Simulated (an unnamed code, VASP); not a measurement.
**RbSb2P2: VASP beside the unnamed code**

```
CELL_PARAMETERS angstrom
4.92031 0.00000 0.00000
0.00000 4.92031 0.00000
0.00000 0.00000 5.50336
ATOMIC_POSITIONS crystal
Rb 0.00000 0.00000 0.50000
Sb 0.50000 0.00000 0.00000
Sb 0.00000 0.50000 0.00000
P 0.50000 0.50000 0.30095
P 0.50000 0.50000 0.69905
```

Alike in both runs: task relaxation of cell and atoms; functional PBE; k mesh 8 × 8 × 8; occupations gaussian, width 0.1 eV; no spin polarisation.

|  | VASP | unnamed code |
| --- | --- | --- |
| version | VASP 6.6.1 | unnamed code |
| potentials or method | VASP PAW PBE potentials, release 64 (Rb_sv, Sb, P) | scalar-relativistic, plane waves, PAW |
| plane-wave cutoff (eV) | 600 | 420 |
| valence electrons in the cell | 29 | 49 |

```csv
,VASP,unnamed code,unnamed code less VASP
"gap on the k mesh at the Fermi level, each at its own relaxed structure (eV)",none,none,-
relaxed volume (Å³/atom),26.86,26.88,+0.021
relaxed cell length with the largest relative difference (Å),5.586,5.606,+0.0204
energy change over the relaxation (meV/atom),-1,-1,-0.1
```

A gap of «none» marks a metal or a gap that the smearing closes. The two sets of potentials don't hold the same shells in valence.

Spin-orbit coupling is left out, which matters for the levels of Sb.

Run times:

|  | VASP | unnamed code |
| --- | --- | --- |
| wall time | not given | 85 s |
| run on | 1 core | 1 thread |
| processor | Intel Xeon Platinum 8488C (Sapphire Rapids) | Arm Neoverse V2 |
| launch command | `mpirun -np 1 vasp_std > vasp.out` | `dft run input.yaml --threads 1 --pin off --max-ram 2048MiB --backend cpu --events-out ev --progress --plain --runs-dir out` |

Each time is that of a single run on a shared host, so it is rough. The unnamed code's time covers its whole relaxation, of 5 steps. The unnamed code was a development build.
